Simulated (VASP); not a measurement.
Method: PBE GGA, VASP's PBE PAW potentials (set 64) (plane waves; VASP).

VASP ran on this input.

**INCAR**
```
SYSTEM = Al31BeAs32
LASPH = T
ISYM = 0
EDIFFG = -0.03   # ionic stop
LMAXMIX = 4   # l cut-off of mixed one-centre charges
ISIF = 2
ENCUT = 400
NSW = 60   # most ionic steps
NELM = 100   # most electronic steps
PREC = Normal
LREAL = Auto
ISMEAR = 0   # Gaussian
IBRION = 2
EDIFF = 1E-5   # SCF stop (eV)
LWAVE = T
NELMIN = 4
GGA = PE   # PBE
SIGMA = 0.05   # width (eV)
ALGO = Fast   # Davidson, then RMM-DIIS
LCHARG = F
NELECT = 254.0
```

**KPOINTS**
```
Automatic mesh
0
Gamma
1 1 1
0 0 0
```

File POSCAR:
```
Al31BeAs32
1.0
 11.4648462108   0.0000000000   0.0000000000
  0.0000000000  11.4648462108   0.0000000000
  0.0000000000   0.0000000000  11.4648462108
Al As Be
31 32 1
Cart
  5.7324231054   0.0000000000   0.0000000000
  8.5986346581   2.8662115527   0.0000000000
  8.5986346581   0.0000000000   2.8662115527
  0.0000000000   0.0000000000   0.0000000000
  2.8662115527   2.8662115527   0.0000000000
  5.7324231054   5.7324231054   0.0000000000
  8.5986346581   8.5986346581   0.0000000000
  2.8662115527   0.0000000000   2.8662115527
  5.7324231054   2.8662115527   2.8662115527
  8.5986346581   5.7324231054   2.8662115527
  5.7324231054   0.0000000000   5.7324231054
  8.5986346581   2.8662115527   5.7324231054
  8.5986346581   0.0000000000   8.5986346581
  0.0000000000   5.7324231054   0.0000000000
  2.8662115527   8.5986346581   0.0000000000
  0.0000000000   2.8662115527   2.8662115527
  2.8662115527   5.7324231054   2.8662115527
  5.7324231054   8.5986346581   2.8662115527
  0.0000000000   0.0000000000   5.7324231054
  2.8662115527   2.8662115527   5.7324231054
  8.5986346581   8.5986346581   5.7324231054
  2.8662115527   0.0000000000   8.5986346581
  5.7324231054   2.8662115527   8.5986346581
  8.5986346581   5.7324231054   8.5986346581
  0.0000000000   8.5986346581   2.8662115527
  0.0000000000   5.7324231054   5.7324231054
  2.8662115527   8.5986346581   5.7324231054
  0.0000000000   2.8662115527   8.5986346581
  2.8662115527   5.7324231054   8.5986346581
  5.7324231054   8.5986346581   8.5986346581
  0.0000000000   8.5986346581   8.5986346581
  7.1655288817   1.4331057763   1.4331057763
 10.0317404344   4.2993173290   1.4331057763
 10.0317404344   1.4331057763   4.2993173290
  1.4331057763   1.4331057763   1.4331057763
  4.2993173290   4.2993173290   1.4331057763
  7.1655288817   7.1655288817   1.4331057763
 10.0317404344  10.0317404344   1.4331057763
  4.2993173290   1.4331057763   4.2993173290
  7.1702523984   4.3466442142   4.3395589392
 10.0317404344   7.1655288817   4.2993173290
  7.1655288817   1.4331057763   7.1655288817
 10.0317404344   4.2993173290   7.1655288817
 10.0317404344   1.4331057763  10.0317404344
  1.4331057763   7.1655288817   1.4331057763
  4.2993173290  10.0317404344   1.4331057763
  1.4331057763   4.2993173290   4.2993173290
  4.3100254954   7.1848586125   4.3033988143
  7.1655288817  10.0317404344   4.2993173290
  1.4331057763   1.4331057763   7.1655288817
  4.3116076442   4.3467588627   7.1823019518
  7.1414297750   7.1240490682   7.1831388855
 10.0317404344  10.0317404344   7.1655288817
  4.2993173290   1.4331057763  10.0317404344
  7.1655288817   4.2993173290  10.0317404344
 10.0317404344   7.1655288817  10.0317404344
  1.4331057763  10.0317404344   4.2993173290
  1.4331057763   7.1655288817   7.1655288817
  4.2993173290  10.0317404344   7.1655288817
  1.4331057763   4.2993173290  10.0317404344
  4.2993173290   7.1655288817  10.0317404344
  7.1655288817  10.0317404344  10.0317404344
  1.4331057763  10.0317404344  10.0317404344
  5.7270460925   5.7045176697   5.7714838364
```

POTCAR, in this order: Al As Be (PBE.64 set). Program: vasp_gam.

Output of the run:

File OSZICAR:
```
       N       E                     dE             d eps       ncg     rms          rms(c)
DAV:   1     0.130229914506E+04    0.13023E+04   -0.90797E+04   320   0.110E+03
DAV:   2    -0.141873248028E+03   -0.14442E+04   -0.13671E+04   424   0.197E+02
DAV:   3    -0.300319265843E+03   -0.15845E+03   -0.15624E+03   376   0.669E+01
DAV:   4    -0.305085563934E+03   -0.47663E+01   -0.47516E+01   368   0.133E+01
DAV:   5    -0.305192823204E+03   -0.10726E+00   -0.10714E+00   400   0.219E+00    0.175E+01
RMM:   6    -0.299442240034E+03    0.57506E+01   -0.95831E+00   320   0.422E+00    0.103E+01
RMM:   7    -0.298675216484E+03    0.76702E+00   -0.12323E+01   320   0.480E+00    0.321E+00
RMM:   8    -0.298647995252E+03    0.27221E-01   -0.19673E+00   320   0.241E+00    0.111E+00
RMM:   9    -0.298595488179E+03    0.52507E-01   -0.22638E-01   320   0.846E-01    0.284E-01
RMM:  10    -0.298611546471E+03   -0.16058E-01   -0.90464E-02   323   0.463E-01    0.461E-01
RMM:  11    -0.298601383309E+03    0.10163E-01   -0.24995E-02   320   0.282E-01    0.841E-02
RMM:  12    -0.298601407918E+03   -0.24609E-04   -0.37578E-03   320   0.123E-01    0.353E-02
RMM:  13    -0.298601442887E+03   -0.34969E-04   -0.11526E-03   320   0.626E-02    0.178E-02
RMM:  14    -0.298601470858E+03   -0.27971E-04   -0.17663E-04   322   0.337E-02    0.128E-02
RMM:  15    -0.298601467575E+03    0.32830E-05   -0.48469E-05   253   0.141E-02
   1 F= -.29860147E+03 E0= -.29856407E+03  d E =-.298601E+03
       N       E                     dE             d eps       ncg     rms          rms(c)
DAV:   1    -0.298721375769E+03   -0.11990E+00   -0.31813E+00   352   0.291E+00    0.554E-01
RMM:   2    -0.298735359422E+03   -0.13984E-01   -0.18889E-01   320   0.668E-01    0.189E-01
RMM:   3    -0.298737276884E+03   -0.19175E-02   -0.29740E-02   322   0.281E-01    0.132E-01
RMM:   4    -0.298737562314E+03   -0.28543E-03   -0.55660E-03   326   0.122E-01    0.652E-02
RMM:   5    -0.298737649885E+03   -0.87571E-04   -0.10336E-03   341   0.571E-02    0.280E-02
RMM:   6    -0.298737667801E+03   -0.17916E-04   -0.18149E-04   306   0.269E-02    0.816E-03
RMM:   7    -0.298737672616E+03   -0.48149E-05   -0.46117E-05   231   0.137E-02
   2 F= -.29873767E+03 E0= -.29870051E+03  d E =-.136205E+00
       N       E                     dE             d eps       ncg     rms          rms(c)
DAV:   1    -0.298760921850E+03   -0.23254E-01   -0.14036E+01   328   0.613E+00    0.138E+00
RMM:   2    -0.298822441875E+03   -0.61520E-01   -0.85769E-01   320   0.146E+00    0.408E-01
RMM:   3    -0.298831940067E+03   -0.94982E-02   -0.13866E-01   324   0.610E-01    0.352E-01
RMM:   4    -0.298832775855E+03   -0.83579E-03   -0.20502E-02   323   0.251E-01    0.152E-01
RMM:   5    -0.298833183596E+03   -0.40774E-03   -0.49103E-03   331   0.126E-01    0.520E-02
RMM:   6    -0.298833282758E+03   -0.99161E-04   -0.11054E-03   334   0.613E-02    0.168E-02
RMM:   7    -0.298833304452E+03   -0.21694E-04   -0.24024E-04   327   0.313E-02    0.143E-02
RMM:   8    -0.298833308734E+03   -0.42820E-05   -0.47049E-05   227   0.141E-02
   3 F= -.29883331E+03 E0= -.29879737E+03  d E =-.231841E+00
       N       E                     dE             d eps       ncg     rms          rms(c)
DAV:   1    -0.298834567632E+03   -0.12632E-02   -0.33289E-01   352   0.968E-01    0.173E-01
RMM:   2    -0.298836021005E+03   -0.14534E-02   -0.20183E-02   320   0.222E-01    0.638E-02
RMM:   3    -0.298836208134E+03   -0.18713E-03   -0.31755E-03   322   0.925E-02    0.394E-02
RMM:   4    -0.298836240726E+03   -0.32591E-04   -0.59441E-04   322   0.400E-02    0.205E-02
RMM:   5    -0.298836249157E+03   -0.84313E-05   -0.97346E-05   272   0.185E-02
   4 F= -.29883625E+03 E0= -.29880007E+03  d E =-.234782E+00
       N       E                     dE             d eps       ncg     rms          rms(c)
DAV:   1    -0.298879091158E+03   -0.42850E-01   -0.28924E+00   344   0.302E+00    0.563E-01
RMM:   2    -0.298892292324E+03   -0.13201E-01   -0.17965E-01   320   0.722E-01    0.196E-01
RMM:   3    -0.298893990645E+03   -0.16983E-02   -0.27246E-02   322   0.301E-01    0.129E-01
RMM:   4    -0.298894193370E+03   -0.20273E-03   -0.50190E-03   324   0.130E-01    0.605E-02
RMM:   5    -0.298894278286E+03   -0.84915E-04   -0.95406E-04   337   0.611E-02    0.313E-02
RMM:   6    -0.298894292893E+03   -0.14607E-04   -0.16666E-04   320   0.289E-02    0.835E-03
RMM:   7    -0.298894296876E+03   -0.39832E-05   -0.49887E-05   241   0.156E-02
   5 F= -.29889430E+03 E0= -.29885793E+03  d E =-.580477E-01
       N       E                     dE             d eps       ncg     rms          rms(c)
DAV:   1    -0.298898199620E+03   -0.39067E-02   -0.51642E-01   352   0.128E+00    0.232E-01
RMM:   2    -0.298900609597E+03   -0.24100E-02   -0.32508E-02   320   0.308E-01    0.836E-02
RMM:   3    -0.298900916528E+03   -0.30693E-03   -0.49426E-03   322   0.129E-01    0.526E-02
RMM:   4    -0.298900953166E+03   -0.36638E-04   -0.90266E-04   323   0.559E-02    0.252E-02
RMM:   5    -0.298900970395E+03   -0.17229E-04   -0.19088E-04   322   0.272E-02    0.141E-02
RMM:   6    -0.298900973021E+03   -0.26255E-05   -0.32891E-05   216   0.129E-02
   6 F= -.29890097E+03 E0= -.29886456E+03  d E =-.647239E-01
       N       E                     dE             d eps       ncg     rms          rms(c)
DAV:   1    -0.298901016744E+03   -0.46349E-04   -0.10286E-02   376   0.182E-01    0.334E-02
RMM:   2    -0.298901066096E+03   -0.49352E-04   -0.66293E-04   320   0.442E-02    0.122E-02
RMM:   3    -0.298901073371E+03   -0.72752E-05   -0.10671E-04   275   0.189E-02    0.774E-03
RMM:   4    -0.298901074099E+03   -0.72853E-06   -0.17683E-05   206   0.814E-03
   7 F= -.29890107E+03 E0= -.29886466E+03  d E =-.648249E-01
       N       E                     dE             d eps       ncg     rms          rms(c)
DAV:   1    -0.298909621902E+03   -0.85485E-02   -0.30347E-01   336   0.110E+00    0.203E-01
RMM:   2    -0.298911114454E+03   -0.14926E-02   -0.20648E-02   320   0.268E-01    0.805E-02
RMM:   3    -0.298911376070E+03   -0.26162E-03   -0.36777E-03   330   0.118E-01    0.547E-02
RMM:   4    -0.298911391865E+03   -0.15795E-04   -0.51039E-04   324   0.507E-02    0.270E-02
RMM:   5    -0.298911405913E+03   -0.14048E-04   -0.14836E-04   319   0.279E-02    0.111E-02
RMM:   6    -0.298911407855E+03   -0.19426E-05   -0.41422E-05   246   0.143E-02
   8 F= -.29891141E+03 E0= -.29887410E+03  d E =-.103338E-01
       N       E                     dE             d eps       ncg     rms          rms(c)
DAV:   1    -0.298912055756E+03   -0.64984E-03   -0.46967E-02   360   0.432E-01    0.797E-02
RMM:   2    -0.298912298720E+03   -0.24296E-03   -0.32669E-03   320   0.107E-01    0.318E-02
RMM:   3    -0.298912341401E+03   -0.42681E-04   -0.58441E-04   332   0.473E-02    0.225E-02
RMM:   4    -0.298912343491E+03   -0.20900E-05   -0.78753E-05   314   0.204E-02
   9 F= -.29891234E+03 E0= -.29887475E+03  d E =-.112694E-01
       N       E                     dE             d eps       ncg     rms          rms(c)
DAV:   1    -0.298913785288E+03   -0.14439E-02   -0.97666E-02   352   0.596E-01    0.120E-01
RMM:   2    -0.298914192168E+03   -0.40688E-03   -0.62677E-03   320   0.145E-01    0.442E-02
RMM:   3    -0.298914248647E+03   -0.56479E-04   -0.96667E-04   323   0.617E-02    0.251E-02
RMM:   4    -0.298914253947E+03   -0.52998E-05   -0.15000E-04   323   0.262E-02    0.117E-02
RMM:   5    -0.298914256821E+03   -0.28738E-05   -0.33794E-05   228   0.130E-02
  10 F= -.29891426E+03 E0= -.29887617E+03  d E =-.191333E-02
```

File OUTCAR:
```
------------------------ aborting loop because EDIFF is reached ----------------------------------------
  FORCE on cell =-STRESS in cart. coord.  units (eV):
  Direction    XX          YY          ZZ          XY          YZ          ZX
  --------------------------------------------------------------------------------------
  Total      -11.1095505    -11.1210518    -11.1128422      0.6832665      0.4556390     -0.8117177
  in kB      -11.8114270    -11.8236549    -11.8149266      0.7264338      0.4844252     -0.8630002
  external PRESSURE =     -11.8166695 kB  Pullay stress =       0.0000000 kB
  volume of cell :     1506.97
      direct lattice vectors                 reciprocal lattice vectors
    11.464846211  0.000000000  0.000000000     0.087223150  0.000000000  0.000000000
     0.000000000 11.464846211  0.000000000     0.000000000  0.087223150  0.000000000
     0.000000000  0.000000000 11.464846211     0.000000000  0.000000000  0.087223150
 POSITION                                       TOTAL-FORCE (eV/Angst)
 -----------------------------------------------------------------------------------
      5.73346      0.00136      0.00213        -0.002040     -0.002011     -0.000308
      8.59754      2.86662      0.00171        -0.006099      0.009753      0.002823
      8.59672     11.46229      2.87097        -0.007542      0.008639      0.004907
      0.00080     11.46382      0.00103        -0.001582      0.003922     -0.001254
      2.87090      2.86809      0.00449         0.004387      0.010226     -0.010902
      5.73288      5.73162      0.00273        -0.000461      0.003696     -0.008282
      8.59679      8.59535      0.00226        -0.009534     -0.005137     -0.006151
      2.87120      0.00329      2.87162         0.003424     -0.008097      0.004294
      5.75909      2.90737      2.90990        -0.010090     -0.004052     -0.007941
      8.56084      5.70954      2.90804        -0.007532      0.007667     -0.001423
      5.73295     11.46466      5.73287        -0.000053      0.001643      0.001137
      8.56145      2.90442      5.71133        -0.004450      0.006179      0.007393
      8.59619      0.00077      8.59657        -0.007647     -0.000083     -0.005138
     11.46467      5.73023      0.00325        -0.001406      0.005793     -0.002185
      2.86840      8.59660      0.00166         0.007235     -0.001506      0.006161
      0.00321      2.86833      2.87080        -0.011118      0.008303      0.004571
      2.90571      5.75418      2.90620        -0.001802     -0.001807      0.000899
      5.71131      8.55983      2.90609         0.004911      0.003761     -0.003726
     11.46440      0.00012      5.73391        -0.000494      0.001387     -0.003587
      2.90638      2.90510      5.75936        -0.003433      0.002913     -0.011143
      8.55912      8.55671      5.75920         0.000759      0.009222     -0.012061
      2.86921     11.46306      8.59724         0.006654      0.007285     -0.007202
      5.70966      2.90294      8.56373         0.010330      0.007410     -0.003414
      8.56335      5.75262      8.56515        -0.004133     -0.003126     -0.006145
     11.46352      8.59557      2.87090         0.008972     -0.000740      0.004094
      0.00102      5.73206      5.73291        -0.002279      0.002310      0.001402
      2.90427      8.56107      5.71174        -0.001259      0.002046      0.005735
      0.00041      2.86695      8.59778         0.004504      0.010149     -0.005380
      2.90082      5.71154      8.56665         0.002617      0.009353     -0.006633
      5.75466      8.56133      8.56531        -0.009104      0.002787     -0.004053
      0.00074      8.59649      8.59696        -0.006303     -0.003385     -0.007001
      7.16219      1.44389      1.44384        -0.003630     -0.001276      0.001507
     10.02162      4.30333      1.44372         0.003927      0.004001      0.000825
     10.02213      1.44405      4.30160         0.003257     -0.003948      0.007960
      1.43271      1.43398      1.43266         0.006039      0.001588      0.008087
      4.30120      4.30121      1.44178         0.001137      0.001132     -0.004724
      7.16448      7.16561      1.43977        -0.001426     -0.004199     -0.004088
     10.03131     10.03318      1.43242        -0.001463     -0.008844      0.009395
      4.30153      1.44413      4.30142        -0.002329     -0.011229      0.001961
      7.07174      4.39742      4.39578        -0.006763      0.000080      0.006397
     10.02446      7.16593      4.30054         0.001126     -0.003633      0.011091
      7.16315      1.44261      7.16328         0.002078     -0.008162      0.005380
     10.02562      4.30146      7.16424         0.006234     -0.000026      0.001377
     10.03141      1.43331     10.03144        -0.002257      0.006606     -0.001561
      1.44031      7.16395      1.44214         0.007636     -0.010362      0.005509
      4.30228     10.02611      1.44240         0.002539     -0.008135      0.004085
      1.44035      4.30159      4.30060         0.000983     -0.001276      0.005697
      4.38942      7.07744      4.39019         0.008193     -0.012022      0.017355
      7.16417     10.02551      4.30077         0.003437      0.002383      0.006910
      1.44158      1.44250      7.16198         0.001550      0.001033     -0.001455
      4.38528      4.39398      7.08097         0.013216     -0.001870     -0.009419
      7.07334      7.07569      7.08067        -0.007073     -0.000141     -0.012853
     10.02128     10.02493      7.16199         0.000670     -0.008509     -0.009002
      4.30117      1.44279     10.02304         0.007644     -0.002393      0.003857
      7.16432      4.30048     10.02633        -0.002764      0.001762      0.005029
     10.02388      7.16415     10.02355        -0.003364     -0.010710      0.001764
      1.44071     10.02643      4.30161         0.005812     -0.009482      0.008675
      1.43857      7.16652      7.16410        -0.006421     -0.004495      0.001127
      4.30024     10.02680      7.16413         0.003258      0.001037      0.002801
      1.44069      4.30276     10.02514        -0.002367      0.001080      0.001217
      4.29895      7.16644     10.02722         0.007318     -0.005421      0.007758
      7.16233     10.02647     10.02379        -0.005186     -0.009501      0.003345
      1.43229     10.03326     10.03114         0.007546     -0.009606      0.000883
      5.73211      5.72797      5.74474        -0.003989      0.020035     -0.016380
 -----------------------------------------------------------------------------------
    total drift:                                0.004567     -0.045107      0.056259
  FREE ENERGIE OF THE ION-ELECTRON SYSTEM (eV)
  ---------------------------------------------------
  free  energy   TOTEN  =      -298.9142568211 eV

  energy  without entropy=     -298.8380872497  energy(sigma->0) =     -298.87617204

 reached required accuracy - stopping structural energy minimisation
```
(Selected blocks of OUTCAR.)

File CONTCAR:
```
Al31BeAs32
   1.00000000000000
    11.4648462107999993    0.0000000000000000    0.0000000000000000
     0.0000000000000000   11.4648462107999993    0.0000000000000000
     0.0000000000000000    0.0000000000000000   11.4648462107999993
  Al              As              Be
    31    32     1
Direct
     0.5000904064123382    0.0001183850762732    0.0001862163155125
     0.7499046291623346    0.2500360593112738    0.0001488782064801
     0.7498331126708597    0.9997773971859277    0.2504147461110872
     0.0000699591228277    0.9999104218829601    0.0000901166478561
     0.2504088070713962    0.2501634309496130    0.0003919182384155
     0.5000396395455338    0.4999302643713890    0.0002380073306260
     0.7498388604584342    0.7497131741529093    0.0001974393099400
     0.2504351297677614    0.0002873156935356    0.2504714552973255
     0.5023255480122647    0.2535898852472326    0.2538108484843260
     0.7467033594244914    0.4980042271100976    0.2536485910280724
     0.5000461449265287    0.9999838928484465    0.5000387645242108
     0.7467562584757917    0.2533329312137556    0.4981599918208536
     0.7497866239815559    0.0000671668728660    0.7498196509392012
     0.9999844380480892    0.4998087943674271    0.0002833533501016
     0.2501909567828133    0.7498226820979326    0.0001452142894626
     0.0002799698606260    0.2501845512627865    0.2504005407278854
     0.2534449850180476    0.5018974496063331    0.2534877622742025
     0.4981582156266796    0.7466157013911938    0.2534781881616865
     0.9999611870101222    0.0000103901238766    0.5001296544924489
     0.2535034937949401    0.2533916031524266    0.5023491777626351
     0.7465536567670961    0.7463434450812486    0.5023353381259948
     0.2502617395078031    0.9998439824538921    0.7498779953979832
     0.4980147291562253    0.2532033756922239    0.7469550761104444
     0.7469223153684718    0.5017613143640137    0.7470797805978108
     0.9998841086613236    0.7497331026364356    0.2504086669962235
     0.0000889470488497    0.4999685494030525    0.5000422362307915
     0.2533199043503110    0.7467233675137631    0.4981963162482438
     0.0000354284098480    0.2500643231814813    0.7499251319093670
     0.2530185855903007    0.4981786267509816    0.7472102417440512
     0.5019394502362319    0.7467459353923427    0.7470932057927550
     0.0000646087788913    0.7498126185760877    0.7498541654827467
     0.6247088211266980    0.1259406998803365    0.1259364683046866
     0.8741170019777627    0.3753499700316523    0.1259254789212997
     0.8741616094551101    0.1259544917585658    0.3751990995803955
     0.1249656026929870    0.1250764825303204    0.1249611534304512
     0.3751639423690071    0.3751647620224041    0.1257564009398078
     0.6249083290741031    0.6250071029523271    0.1255811941096499
     0.8749628133759443    0.8751251911026930    0.1249398564768919
     0.3751928781409776    0.1259612656543683    0.3751830013874523
     0.6168197672941957    0.3835569681787707    0.3834138847361918
     0.8743647921414125    0.6250350246300763    0.3751066163205471
     0.6247924763724189    0.1258293129035111    0.6248036097664186
     0.8744665078250674    0.3751865092109717    0.6248876393151801
     0.8749708554474380    0.1250176483291092    0.8749740592927825
     0.1256287571985081    0.6248620272729143    0.1257884286172052
     0.3752586952574942    0.8745086430563633    0.1258107668029932
     0.1256314380544403    0.3751980847032274    0.3751120481483224
     0.3828594571577614    0.6173166589121941    0.3829260615033471
     0.6248810638816278    0.8744564755212344    0.3751269225919437
     0.1257387857959445    0.1258194235481616    0.6246901684877333
     0.3824977906157170    0.3832564568206922    0.6176242223968533
     0.6169589599854099    0.6171643257270603    0.6175986807422410
     0.8740875752188746    0.8744055646013134    0.6246909746396933
     0.3751615201172485    0.1258447928887356    0.8742408275513889
     0.6248949613820657    0.3751015255956311    0.8745276664048089
     0.8743142315465606    0.6248795131575202    0.8742854912605038
     0.1256634392598230    0.8745365107235518    0.3752003982505909
     0.1254770009924692    0.6250865956560294    0.6248757009680157
     0.3750801429115292    0.8745690641613066    0.6248776503191998
     0.1256619019230316    0.3752999972201883    0.8744243951296086
     0.3749683605926640    0.6250794125858329    0.8746060974389280
     0.6247208766484531    0.8745403773564313    0.8743069037157815
     0.1249286972190280    0.8751328124453064    0.8749473463909980
     0.4999727478994339    0.4996119438974135    0.5010741161093478
```

The cell is charged, with a uniform compensating background. The supercell is sampled at Γ alone, which is coarse: total energies, pressure and levels can be off, energies of defects by several tenths of an eV.

The cell is a supercell with a defect, built from AlAs (zinc blende): Be_Al, charge +1. The run is not spin-polarised, so no state with unpaired spins was tried.
